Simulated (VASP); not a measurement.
These are PBE GGA, VASP's PBE PAW potentials (set 64) (plane waves; VASP) values and carry that method's errors.

Input for VASP

INCAR:
```
! general
SYSTEM =ZrC(110) slab
PREC   =Normal
ENCUT  =450
LREAL  =.FALSE.   ! projection in real space or not
LASPH  =.TRUE.

! electronic loop
EDIFF  =1E-5   ! SCF stop (eV)
NELM   =100   ! most electronic steps
NELMIN =4
ALGO   =Normal
LMAXMIX=4   ! l cut-off of mixed one-centre charges

! smearing
ISMEAR =1
SIGMA  =0.1   ! width (eV)

! functional
GGA    =PE

! ions
IBRION =2   ! conjugate gradients
NSW    =50
ISIF   =2   ! forces and stress, cell fixed
EDIFFG =-0.03

! output
LWAVE  =.TRUE.
LCHARG =.FALSE.

! other
LDIPOL =.TRUE.
IDIPOL =3
DIPOL  =0.5 0.5 0.5
```

**POSCAR**
```
ZrC(110) slab
1
    3.3310883571     0.0000000000     0.0000000000
    0.0000000000     4.7108701501    -0.0000000000
   -0.0000000000    -0.0000000000    25.0279570396
Zr C
6 6
Direct
  0.0000000000   0.0000000000   0.3336320000
  0.5000000000   0.5000000000   0.4001790000
  0.0000000000   0.0000000000   0.4667260000
  0.5000000000   0.5000000000   0.5332740000
  0.0000000000   0.0000000000   0.5998210000
  0.5000000000   0.5000000000   0.6663680000
  0.5000000000   0.0000000000   0.4001790000
  0.0000000000   0.5000000000   0.3336320000
  0.5000000000   0.0000000000   0.5332740000
  0.0000000000   0.5000000000   0.4667260000
  0.5000000000   0.0000000000   0.6663680000
  0.0000000000   0.5000000000   0.5998210000
```

**KPOINTS**
```
Automatic mesh
0
Gamma
8 6 1
0 0 0
```

POTCAR, in this order: Zr_sv C (PBE.64 set). Program: vasp_std.

The run wrote:

**OSZICAR**
```
...
DAV:   5    -0.110374485843E+03    0.31862E-02   -0.25200E-02  3140   0.734E-01    0.249E-01
DAV:   6    -0.110374554004E+03   -0.68161E-04   -0.26929E-03  2903   0.193E-01    0.120E-01
DAV:   7    -0.110374385847E+03    0.16816E-03   -0.82309E-04  2840   0.128E-01    0.425E-02
DAV:   8    -0.110374380327E+03    0.55203E-05   -0.21610E-04  2824   0.642E-02    0.183E-02
DAV:   9    -0.110374387470E+03   -0.71428E-05   -0.64540E-05  2245   0.274E-02
   2 F= -.11037439E+03 E0= -.11037489E+03  d E =-.483004E+00
       N       E                     dE             d eps       ncg     rms          rms(c)
DAV:   1    -0.110383990740E+03   -0.96104E-02   -0.88439E+00  2280   0.152E+01    0.107E+00
DAV:   2    -0.110400355749E+03   -0.16365E-01   -0.21406E-01  2863   0.221E+00    0.680E-01
DAV:   3    -0.110400109333E+03    0.24642E-03   -0.26503E-02  2906   0.738E-01    0.295E-01
DAV:   4    -0.110398886327E+03    0.12230E-02   -0.82399E-03  2803   0.485E-01    0.103E-01
DAV:   5    -0.110398635979E+03    0.25035E-03   -0.18556E-03  3030   0.192E-01    0.628E-02
DAV:   6    -0.110398627082E+03    0.88973E-05   -0.22091E-04  2671   0.545E-02    0.290E-02
DAV:   7    -0.110398619887E+03    0.71948E-05   -0.61231E-05  2268   0.334E-02
   3 F= -.11039862E+03 E0= -.11039915E+03  d E =-.507236E+00
       N       E                     dE             d eps       ncg     rms          rms(c)
DAV:   1    -0.110432664548E+03   -0.34037E-01   -0.15950E+01  2280   0.198E+01    0.762E-01
DAV:   2    -0.110456113442E+03   -0.23449E-01   -0.34820E-01  2912   0.271E+00    0.399E-01
DAV:   3    -0.110453948147E+03    0.21653E-02   -0.23649E-02  3439   0.569E-01    0.274E-01
DAV:   4    -0.110453108047E+03    0.84010E-03   -0.65476E-03  2790   0.341E-01    0.122E-01
DAV:   5    -0.110453042053E+03    0.65994E-04   -0.14224E-03  2813   0.170E-01    0.523E-02
DAV:   6    -0.110453032118E+03    0.99349E-05   -0.18868E-04  2624   0.676E-02    0.278E-02
DAV:   7    -0.110453029576E+03    0.25421E-05   -0.35243E-05  2183   0.296E-02
   4 F= -.11045303E+03 E0= -.11045293E+03  d E =-.544097E-01
       N       E                     dE             d eps       ncg     rms          rms(c)
DAV:   1    -0.110438543721E+03    0.14488E-01   -0.24093E+01  2280   0.242E+01    0.106E+00
DAV:   2    -0.110470848886E+03   -0.32305E-01   -0.53450E-01  2904   0.335E+00    0.535E-01
DAV:   3    -0.110467265215E+03    0.35837E-02   -0.34916E-02  3495   0.708E-01    0.352E-01
DAV:   4    -0.110466240653E+03    0.10246E-02   -0.91140E-03  2790   0.392E-01    0.148E-01
DAV:   5    -0.110466138047E+03    0.10261E-03   -0.20239E-03  2983   0.199E-01    0.724E-02
DAV:   6    -0.110466089213E+03    0.48835E-04   -0.25865E-04  2736   0.803E-02    0.363E-02
DAV:   7    -0.110466084394E+03    0.48183E-05   -0.78939E-05  2326   0.416E-02
   5 F= -.11046608E+03 E0= -.11046590E+03  d E =-.674645E-01
       N       E                     dE             d eps       ncg     rms          rms(c)
DAV:   1    -0.110466519011E+03   -0.42980E-03   -0.25369E+00  2280   0.782E+00    0.352E-01
DAV:   2    -0.110469706348E+03   -0.31873E-02   -0.57550E-02  2912   0.109E+00    0.209E-01
DAV:   3    -0.110469239626E+03    0.46672E-03   -0.45531E-03  3422   0.237E-01    0.141E-01
DAV:   4    -0.110469128388E+03    0.11124E-03   -0.11821E-03  2774   0.143E-01    0.519E-02
DAV:   5    -0.110469119587E+03    0.88011E-05   -0.30610E-04  2520   0.845E-02    0.210E-02
DAV:   6    -0.110469116393E+03    0.31936E-05   -0.44950E-05  2174   0.359E-02
   6 F= -.11046912E+03 E0= -.11046889E+03  d E =-.704965E-01
       N       E                     dE             d eps       ncg     rms          rms(c)
DAV:   1    -0.110484608528E+03   -0.15489E-01   -0.43018E+00  2280   0.915E+00    0.498E-01
DAV:   2    -0.110486030916E+03   -0.14224E-02   -0.70440E-02  2919   0.109E+00    0.278E-01
DAV:   3    -0.110485133909E+03    0.89701E-03   -0.72033E-03  3286   0.297E-01    0.167E-01
DAV:   4    -0.110484872194E+03    0.26172E-03   -0.20557E-03  2816   0.164E-01    0.484E-02
DAV:   5    -0.110484854565E+03    0.17628E-04   -0.36720E-04  2655   0.908E-02    0.294E-02
DAV:   6    -0.110484850410E+03    0.41558E-05   -0.66606E-05  2238   0.367E-02
   7 F= -.11048485E+03 E0= -.11048435E+03  d E =-.157340E-01
       N       E                     dE             d eps       ncg     rms          rms(c)
DAV:   1    -0.110486350874E+03   -0.14963E-02   -0.84198E-01  2282   0.404E+00    0.224E-01
DAV:   2    -0.110486695387E+03   -0.34451E-03   -0.14045E-02  2935   0.481E-01    0.128E-01
DAV:   3    -0.110486509830E+03    0.18556E-03   -0.14981E-03  3246   0.134E-01    0.782E-02
DAV:   4    -0.110486455526E+03    0.54304E-04   -0.40279E-04  2552   0.722E-02    0.215E-02
DAV:   5    -0.110486454531E+03    0.99509E-06   -0.72941E-05  2327   0.408E-02
   8 F= -.11048645E+03 E0= -.11048592E+03  d E =-.173381E-01
       N       E                     dE             d eps       ncg     rms          rms(c)
DAV:   1    -0.110487190015E+03   -0.73449E-03   -0.30021E+00  2282   0.851E+00    0.294E-01
DAV:   2    -0.110491615068E+03   -0.44251E-02   -0.53035E-02  2636   0.114E+00    0.169E-01
DAV:   3    -0.110491760056E+03   -0.14499E-03   -0.26480E-03  3518   0.180E-01    0.938E-02
DAV:   4    -0.110491772292E+03   -0.12235E-04   -0.35374E-04  2823   0.817E-02    0.427E-02
DAV:   5    -0.110491758216E+03    0.14075E-04   -0.19255E-04  2477   0.659E-02    0.124E-02
DAV:   6    -0.110491753058E+03    0.51586E-05   -0.35520E-05  2294   0.298E-02
   9 F= -.11049175E+03 E0= -.11049119E+03  d E =-.529853E-02
       N       E                     dE             d eps       ncg     rms          rms(c)
DAV:   1    -0.110491736648E+03    0.21568E-04   -0.18017E-01  2284   0.209E+00    0.718E-02
DAV:   2    -0.110491999097E+03   -0.26245E-03   -0.31511E-03  2647   0.279E-01    0.413E-02
DAV:   3    -0.110492007044E+03   -0.79469E-05   -0.14898E-04  2894   0.428E-02    0.230E-02
DAV:   4    -0.110492008252E+03   -0.12081E-05   -0.16201E-05  1717   0.195E-02
  10 F= -.11049201E+03 E0= -.11049144E+03  d E =-.555372E-02
       N       E                     dE             d eps       ncg     rms          rms(c)
DAV:   1    -0.110492819889E+03   -0.81285E-03   -0.36378E-01  2280   0.324E+00    0.140E-01
DAV:   2    -0.110493194048E+03   -0.37416E-03   -0.57139E-03  2577   0.417E-01    0.605E-02
DAV:   3    -0.110493189485E+03    0.45628E-05   -0.28610E-04  3335   0.642E-02    0.279E-02
DAV:   4    -0.110493190377E+03   -0.89203E-06   -0.38541E-05  2218   0.271E-02
  11 F= -.11049319E+03 E0= -.11049265E+03  d E =-.118213E-02
       N       E                     dE             d eps       ncg     rms          rms(c)
DAV:   1    -0.110492950204E+03    0.23928E-03   -0.93562E-01  2280   0.520E+00    0.224E-01
DAV:   2    -0.110493931069E+03   -0.98087E-03   -0.14732E-02  2565   0.670E-01    0.979E-02
DAV:   3    -0.110493918113E+03    0.12956E-04   -0.73702E-04  3423   0.103E-01    0.456E-02
DAV:   4    -0.110493918603E+03   -0.48964E-06   -0.10591E-04  2446   0.445E-02    0.198E-02
DAV:   5    -0.110493916583E+03    0.20200E-05   -0.34001E-05  2099   0.286E-02
  12 F= -.11049392E+03 E0= -.11049341E+03  d E =-.190833E-02
       N       E                     dE             d eps       ncg     rms          rms(c)
DAV:   1    -0.110493520968E+03    0.39764E-03   -0.49144E-01  2280   0.357E+00    0.132E-01
DAV:   2    -0.110494426343E+03   -0.90538E-03   -0.10402E-02  2645   0.510E-01    0.923E-02
DAV:   3    -0.110494399347E+03    0.26996E-04   -0.50675E-04  3276   0.908E-02    0.523E-02
DAV:   4    -0.110494401636E+03   -0.22891E-05   -0.11198E-04  2815   0.495E-02    0.275E-02
DAV:   5    -0.110494398541E+03    0.30957E-05   -0.36658E-05  2183   0.331E-02
  13 F= -.11049440E+03 E0= -.11049390E+03  d E =-.481958E-03
```

**OUTCAR**
```
------------------------ aborting loop because EDIFF is reached ----------------------------------------
  FORCE on cell =-STRESS in cart. coord.  units (eV):
  Direction    XX          YY          ZZ          XY          YZ          ZX
  --------------------------------------------------------------------------------------
  Total        6.9263174     -8.2582460     -0.2417989      0.0000000      0.0000000      0.0000000
  in kB       28.2553234    -33.6888130     -0.9863982      0.0000000      0.0000000      0.0000000
  external PRESSURE =      -2.1399626 kB  Pullay stress =       0.0000000 kB
  volume of cell :      392.75
      direct lattice vectors                 reciprocal lattice vectors
     3.331088357  0.000000000  0.000000000     0.300202184  0.000000000  0.000000000
     0.000000000  4.710870150  0.000000000     0.000000000  0.212275008  0.000000000
     0.000000000  0.000000000 25.027957040     0.000000000  0.000000000  0.039955319
 POSITION                                       TOTAL-FORCE (eV/Angst)
 -----------------------------------------------------------------------------------
      0.00000      0.00000      8.49643         0.000000      0.000000     -0.006647
      1.66554      2.35544      9.96578         0.000000      0.000000      0.006201
      0.00000      0.00000     11.73747         0.000000      0.000000      0.005561
      1.66554      2.35544     13.29048         0.000000      0.000000     -0.005561
      0.00000      0.00000     15.06217         0.000000      0.000000     -0.006201
      1.66554      2.35544     16.53153         0.000000      0.000000      0.006647
      1.66554      0.00000      9.92018         0.000000      0.000000      0.001639
      0.00000      2.35544      8.46797         0.000000      0.000000     -0.000998
      1.66554      0.00000     13.29871         0.000000      0.000000     -0.017000
      0.00000      2.35544     11.72925         0.000000      0.000000      0.017000
      1.66554      0.00000     16.55998         0.000000      0.000000      0.000998
      0.00000      2.35544     15.10777         0.000000      0.000000     -0.001639
 -----------------------------------------------------------------------------------
    total drift:                                0.000000     -0.000000      0.000000
  FREE ENERGIE OF THE ION-ELECTRON SYSTEM (eV)
  ---------------------------------------------------
  free  energy   TOTEN  =      -110.4943985405 eV

  energy  without entropy=     -110.4928962604  energy(sigma->0) =     -110.49389778

 reached required accuracy - stopping structural energy minimisation
```
(Selected blocks of OUTCAR.)

CONTCAR:
```
ZrC(110) slab
   1.00000000000000
     3.3310883571000001    0.0000000000000000    0.0000000000000000
     0.0000000000000000    4.7108701500999999    0.0000000000000000
     0.0000000000000000    0.0000000000000000   25.0279570396000004
  Zr              C
     6     6
Direct
     0.0000000000000000    0.0000000000000000    0.3394776379836843
     0.5000000000000000    0.5000000000000000    0.3981861018761124
     0.0000000000000000    0.0000000000000000    0.4689745194548632
     0.5000000000000000    0.5000000000000000    0.5310254805451368
     0.0000000000000000    0.0000000000000000    0.6018138981238874
     0.5000000000000000    0.5000000000000000    0.6605223620163156
     0.5000000000000000    0.0000000000000000    0.3963640485041359
     0.0000000000000000    0.5000000000000000    0.3383406070284576
     0.5000000000000000    0.0000000000000000    0.5313541031364306
     0.0000000000000000    0.5000000000000000    0.4686458968635696
     0.5000000000000000    0.0000000000000000    0.6616593929715422
     0.0000000000000000    0.5000000000000000    0.6036359514958640
```

At this cut-off the stress carries a Pulay error, which pulls relaxed volumes low.

The cell is a thin slab with vacuum, built from ZrC (rock salt): (110) face.
